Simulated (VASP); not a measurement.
# LiMg (P1) in VASP: single point with r2SCAN

Aim: the single point of LiMg with r2SCAN.

Program: VASP 6.6.1. These are calculated values, not measurements. Logs are shortened: lines on timing, memory, paths and dates and some standing lists are left out, and cuts for length are marked.

### 1 The cell of the first run

The typed cell holds 4 atoms: a = 4.402 Å, b = 4.381 Å, c = 4.381 Å, α = 60.66°, β = 60.15°, γ = 60.34°.

### 2 Single point, r2SCAN

POSCAR reads:

```
LiMg
1.0
   -0.0190990000      3.1172450000      3.1082500000
    3.0867960000     -0.0198800000      3.1090310000
    3.0821910000      3.1134210000     -0.0152750000
Mg Li
2 2
Direct
    0.0023480000      0.9847690000      0.0246830000
    0.5122210000      0.5064690000      0.4921690000
    0.2654570000      0.2408350000      0.2610660000
    0.7442190000      0.7508450000      0.7468530000
```

INCAR.step1 reads:

```
SYSTEM = LiMg
PREC = Accurate
ENCUT = 830
ISMEAR = -1
SIGMA = 0.1
LREAL = .False.
LASPH = .True.
NELM = 120
NBANDS = 13
GGA = PE
ALGO = Normal
EDIFF = 1E-5
LWAVE = .True.
LCHARG = .False.
GGA_COMPAT = .False.
```

INCAR.step2 reads:

```
SYSTEM = LiMg
PREC = Accurate
ENCUT = 830
EDIFF = 1E-6
ISMEAR = -1
SIGMA = 0.1
LREAL = .False.
LASPH = .True.
NELM = 120
ALGO = Normal
ISIF = 2
LWAVE = .False.
LCHARG = .True.
METAGGA = R2SCAN
LMIXTAU = .True.
LELF = .True.
LVHAR = .True.
NBANDS = 13
ISTART = 1
GGA_COMPAT = .False.
```

KPOINTS reads:

```
Automatic mesh
0
Gamma
  5 5 5
  0 0 0.5
```

Potentials or basis: VASP PAW PBE potentials, release 64 (Mg, Li_sv).

The run is started by

```
> cat potpaw_PBE.64/Mg/POTCAR potpaw_PBE.64/Li_sv/POTCAR > POTCAR
> cp INCAR.step1 INCAR
> mpirun -np 1 vasp_std > vasp.out
> cp INCAR.step2 INCAR
> mpirun -np 1 vasp_std > vasp.out
```

OUTCAR:

```text
SYSTEM = LiMg
   PREC = Accurate
   ENCUT = 830
   EDIFF = 1E-6
   ISMEAR = -1
   LREAL = .False.
   LASPH = .True.
   NELM = 120
   ISIF = 2
   METAGGA = R2SCAN
   ISTART = 1

 ion  position               nearest neighbor table
   1  0.002  0.985  0.025-   4 2.60   3 2.65   4 2.67   3 2.68   3 2.70   3 2.75   4 2.75   4 2.76
                             2 3.02   2 3.06   2 3.06   2 3.13   2 3.20   2 3.22
   2  0.512  0.506  0.492-   4 2.61   3 2.65   3 2.66   4 2.68   3 2.71   4 2.72   3 2.77   4 2.77
                             1 3.02   1 3.06   1 3.06   1 3.13   1 3.20   1 3.22
   3  0.265  0.241  0.261-   2 2.65   1 2.65   2 2.66   1 2.68   1 2.70   2 2.71   1 2.75   2 2.77

   4  0.744  0.751  0.747-   1 2.60   2 2.61   1 2.67   2 2.68   2 2.72   1 2.75   1 2.76   2 2.77

  LATTYP: Found a triclinic cell.
 ALAT       =     4.3811846022
 B/A-ratio  =     1.4225818130
 C/A-ratio  =     1.0076126619
 COS(alpha) =     0.0003714639
 COS(beta)  =     0.4990490372
 COS(gamma) =     0.7080014599

  Lattice vectors:

 A1 = (   3.0867960000,  -0.0198800000,   3.1090310000)
 A2 = (  -0.0144940000,  -0.0160560000,   6.2325560000)
 A3 = (   3.1058950000,  -3.1371250000,   0.0007810000)

Analysis of symmetry for initial positions (statically):
=====================================================================
 Subroutine PRICEL returns:
 Original cell was already a primitive cell.

 Routine SETGRP: Setting up the symmetry group for a
 triclinic supercell.

 Subroutine GETGRP returns: Found  1 space group operations
 (whereof  1 operations were pure point group operations)
 out of a pool of  2 trial point group operations.

The static configuration has the point symmetry C_1 .

Analysis of symmetry for dynamics (positions and initial velocities):
=====================================================================
 Subroutine PRICEL returns:
 Original cell was already a primitive cell.

 Routine SETGRP: Setting up the symmetry group for a
 triclinic supercell.

 Subroutine GETGRP returns: Found  1 space group operations
 (whereof  1 operations were pure point group operations)
 out of a pool of  2 trial point group operations.

The dynamic configuration has the point symmetry C_1 .

 Subroutine INISYM returns: Found  1 space group operations
 (whereof  1 operations are pure point group operations),
 and found     1 'primitive' translations

----------------------------------------------------------------------------------------

                                     Primitive cell

  volume of cell :      60.2655

  direct lattice vectors                    reciprocal lattice vectors
    -0.019099000  3.117245000  3.108250000    -0.160612874  0.159789176  0.160485947
     3.086796000 -0.019880000  3.109031000     0.161367667 -0.158962008  0.160413572
     3.082191000  3.113421000 -0.015275000     0.161840518  0.160189652 -0.159658779

  length of vectors
     4.402135757  4.381184602  4.381041544     0.277641523  0.277562529  0.278107899

  position of ions in fractional coordinates (direct lattice)
     0.002348000  0.984769000  0.024683000
     0.512221000  0.506469000  0.492169000
     0.265457000  0.240835000  0.261066000
     0.744219000  0.750845000  0.746853000

  ion indices of the primitive-cell ions
   primitive index   ion index
                 1           1
                 2           2
                 3           3
                 4           4

----------------------------------------------------------------------------------------

 KPOINTS: Automatic mesh

Automatic generation of k-mesh.
 Grid dimensions read from file:
 generate k-points for:    5    5    5

 Generating k-lattice:

  Cartesian coordinates                     Fractional coordinates (reciprocal lattice)
    -0.032122575  0.031957835  0.032097189     0.200000000 -0.000000000 -0.000000000
     0.032273533 -0.031792402  0.032082714     0.000000000  0.200000000 -0.000000000
     0.032368104  0.032037930 -0.031931756     0.000000000  0.000000000  0.200000000

  Length of vectors
     0.055528305  0.055512506  0.055621580

  Shift w.r.t. Gamma in fractional coordinates (k-lattice)
     0.000000000  0.000000000  0.500000000

 Subroutine IBZKPT returns following result:
 ===========================================

 Found     63 irreducible k-points:

 Following reciprocal coordinates:
            Coordinates               Weight
  0.000000 -0.000000  0.100000      2.000000
  0.200000  0.000000  0.100000      2.000000
  0.400000  0.000000  0.100000      2.000000
 -0.400000 -0.000000  0.100000      2.000000
 -0.200000 -0.000000  0.100000      2.000000
  0.000000  0.200000  0.100000      2.000000
[... 16 lines left out ...]
  0.400000 -0.200000  0.100000      2.000000
 -0.400000 -0.200000  0.100000      2.000000
 [... further k-points ...]
   k-points           NKPTS =     63   k-points in BZ     NKDIM =     63   number of bands    NBANDS=     13
   number of dos      NEDOS =    301   number of ions     NIONS =      4
   total plane-waves  NPLWV =  74088
   dimension x,y,z NGX =    42 NGY =   42 NGZ =   42
   dimension x,y,z NGXF=    84 NGYF=   84 NGZF=   84
   ions per type =               2   2
   NGX,Y,Z   is equivalent  to a cutoff of  15.86, 15.94, 15.94 a.u.
   NGXF,Y,Z  is equivalent  to a cutoff of  31.72, 31.87, 31.88 a.u.
 SYSTEM =  LiMg
   PREC   = accura    normal or accurate (medium, high low for compatibility)
   ISTART =      1    job   : 0-new  1-cont  2-samecut
   ICHARG =      0    charge: 1-file 2-atom 10-const
   ISPIN  =      1    spin polarized calculation?
   LNONCOLLINEAR =      F non collinear calculations
   LSORBIT =      F    spin-orbit coupling
   LASPH  =      T    aspherical Exc in radial PAW
   ENCUT  =  830.0 eV  61.00 Ry    7.81 a.u.  10.34 10.29 10.29*2*pi/ulx,y,z
   NELM   =    120;   NELMIN=  2; NELMDL=  0     # of ELM steps
   EDIFF  = 0.1E-05   stopping-criterion for ELM
   LREAL  =      F    real-space projection
   EDIFFG = 0.1E-04   stopping-criterion for IOM
   NSW    =      0    number of steps for IOM
   IBRION =     -1    ionic relax: 0-MD 1-quasi-New 2-CG
   NFREE  =      0    steps in history (QN), initial steepest desc. (CG)
   ISIF   =      2    stress and relaxation
   ISYM   =      2    0-nonsym 1-usesym 2-fastsym
   POTIM  = 0.5000    time-step for ionic-motion
   TEBEG  =    0.0;   TEEND  =   0.0 temperature during run
   PSTRESS=    0.0 pullay stress
   NELECT =      10.0000    total number of electrons
   NUPDOWN=      -1.0000    fix difference up-down
   EMIN   =  10.00;   EMAX   =-10.00  energy-range for DOS
   EFERMI =   0.00;   METHOD = LEGACY
   ISMEAR =    -1;   SIGMA  =   0.10  broadening in eV -4-tet -1-fermi 0-gaus
   EFERMI_NEDOS =   21; number of points for ismear=-14 and -15
   IALGO  =     38    algorithm
   IMIX   =      4    mixing-type and parameters
     AMIX     =   0.40;   BMIX     =  1.00
     AMIX_MAG =   1.60;   BMIX_MAG =  1.00
  volume/ion in A,a.u.               =      15.07       101.67
  Fermi-wavevector in a.u.,A,eV,Ry     =   0.899605  1.700007 11.011047  0.809289
  Thomas-Fermi vector in A             =   2.022459
   LORBIT       =      0    0 simple, 1 ext, 2 COOP (PROOUT), +10 PAW based schemes
   METAGGA = R2SCAN    functional components
   LHFCALC =     F    Hartree Fock is set to
   AEXX    =    0.0000 exact exchange contribution
   IVDW    =     0    specifies the selected vdW correction
   LEPSILON=     F    determine dielectric tensor
   LRPA    =     F    only Hartree local field effects (RPA)
 non-spin polarized calculation
  energy-cutoff  :      830.00
  volume of cell :       60.27
 maximum number of plane-waves:      3288
 NGX is ok and might be reduce to    42
   NGX = 21   NGY = 21   NGZ = 21

 number of electron      10.0000001 magnetization

 Free energy of the ion-electron system (eV)
  ---------------------------------------------------
  ext. energy  EPLUGINS =         0.00000000
  ---------------------------------------------------
  free energy    TOTEN  =       -12.59445899 eV

  energy without entropy =      -12.54043621  energy(sigma->0) =      -12.56744760

 E-fermi :   3.0687     XC(G=0):  -9.5069

 val. band max:        3.0680242793   @ k =   0.4000   0.2000   0.1000
 cond. band min:       3.0737197381   @ k =   0.2000  -0.4000   0.3000
 fundamental gap:      0.0056954588
 Fermi energy:         3.0686762305

 k-point     1 :       0.0000   -0.0000    0.1000
  band No.  band energies     occupation
      1     -44.2426      2.00000
      2     -44.2200      2.00000
      3      -3.4911      2.00000
      4       4.4911      0.00000
      5       5.3242      0.00000
      6       5.4169      0.00000
      7       7.0956      0.00000
      8       7.2157      0.00000
      9       7.5396      0.00000
     10       8.5020      0.00000
     11       8.6465      0.00000
     12       9.9013      0.00000
     13      11.5438      0.00000

 k-point     2 :       0.2000    0.0000    0.1000
  band No.  band energies     occupation
      1     -44.2417      2.00000
      2     -44.2209      2.00000
      3      -3.2186      2.00000
      4       3.4552      0.04104
      5       4.2609      0.00001
      6       5.6883      0.00000
      7       6.3648      0.00000
      8       6.6873      0.00000
      9       8.7420      0.00000
     10       8.8127      0.00000
     11       9.0365      0.00000
     12      10.2010      0.00000
     13      11.9740      0.00000
[... 321 lines left out ...]
 k-point    23 :       0.4000   -0.2000    0.1000
  band No.  band energies     occupation
      1     -44.2376      2.00000
      2     -44.2246      2.00000
      3      -1.0546      2.00000
      4       0.2117      2.00000
      5       1.9364      1.99998
      6       3.0444      1.12069
      7       6.8469      0.00000
      8       7.8262      0.00000
      9       9.1787      0.00000
     10      10.7490      0.00000
     11      11.5716      0.00000
     12      12.0895      0.00000
     13      12.8651      0.00000

 k-point    24 :      -0.4000   -0.2000    0.1000
  band No.  band energies     occupation
      1     -44.2382      2.00000
      2     -44.2239      2.00000
      3      -1.6037      2.00000
      4       1.0382      2.00000
      5       2.4788      1.99453
      6       2.7262      1.93694
      7       6.2606      0.00000
      8       7.4159      0.00000
      9       8.6653      0.00000
     10      11.4946      0.00000
     11      12.1148      0.00000
     12      12.8820      0.00000
     13      13.3753      0.00000

 [... further k-points ...]

------------------------ aborting loop because EDIFF is reached ----------------------------------------

  FORCE on cell =-STRESS in cart. coord.  units (eV):
  Direction    XX          YY          ZZ          XY          YZ          ZX
  --------------------------------------------------------------------------------------
  -------------------------------------------------------------------------------------
  Total        5.1951504      5.1384997      5.2479571      0.1777002     -0.0097197      0.0070496
  in kB      138.1146605    136.6085860    139.5185431      4.7242140     -0.2584015      0.1874145
  external PRESSURE =     138.0805965 kB  Pullay stress =       0.0000000 kB

 VOLUME and BASIS-vectors are now :
 -----------------------------------------------------------------------------
  energy-cutoff  :      830.00
  volume of cell :       60.27
      direct lattice vectors                 reciprocal lattice vectors
    -0.019099000  3.117245000  3.108250000    -0.160612874  0.159789176  0.160485947
     3.086796000 -0.019880000  3.109031000     0.161367667 -0.158962008  0.160413572
     3.082191000  3.113421000 -0.015275000     0.161840518  0.160189652 -0.159658779

 POSITION                                       TOTAL-FORCE (eV/Angst)
 -----------------------------------------------------------------------------------
      3.11581      0.06459      3.06860        -0.190665     -0.344142      0.338684
      3.07054      3.11898      3.15922         0.042423      0.148475     -0.384815
      1.54299      1.63552      1.56988         0.024930     -0.190725     -0.058184
      4.60544      4.63025      4.63621         0.123311      0.386392      0.104315
 -----------------------------------------------------------------------------------
    total drift:                                0.002206      0.030916      0.014307

  FREE ENERGIE OF THE ION-ELECTRON SYSTEM (eV)
  ---------------------------------------------------
  free  energy   TOTEN  =       -12.5944589906 eV

  energy  without entropy=      -12.5404362060  energy(sigma->0) =      -12.56744760
```

It took 14 min on 1 thread of Intel Xeon 8259CL, shared host; peak memory 0.33 GiB.

What came out:

| Quantity | Value |
| --- | --- |
| Free energy | -12.5945 eV |
| Pressure | 13.8 GPa |
| Largest force | 0.519 eV/Å |
| Band gap on the k mesh | zero (bands 5 and 6 overlap by 3.60 eV) |

Forces on the atoms (eV/Å):
```
Mg  -0.191 -0.344  0.339
Mg   0.042  0.148 -0.385
Li   0.025 -0.191 -0.058
Li   0.123  0.386  0.104
```

Caveat: the cell stands under pressure; the PAW data sets were made with another functional, which shifts forces and pressure a little.
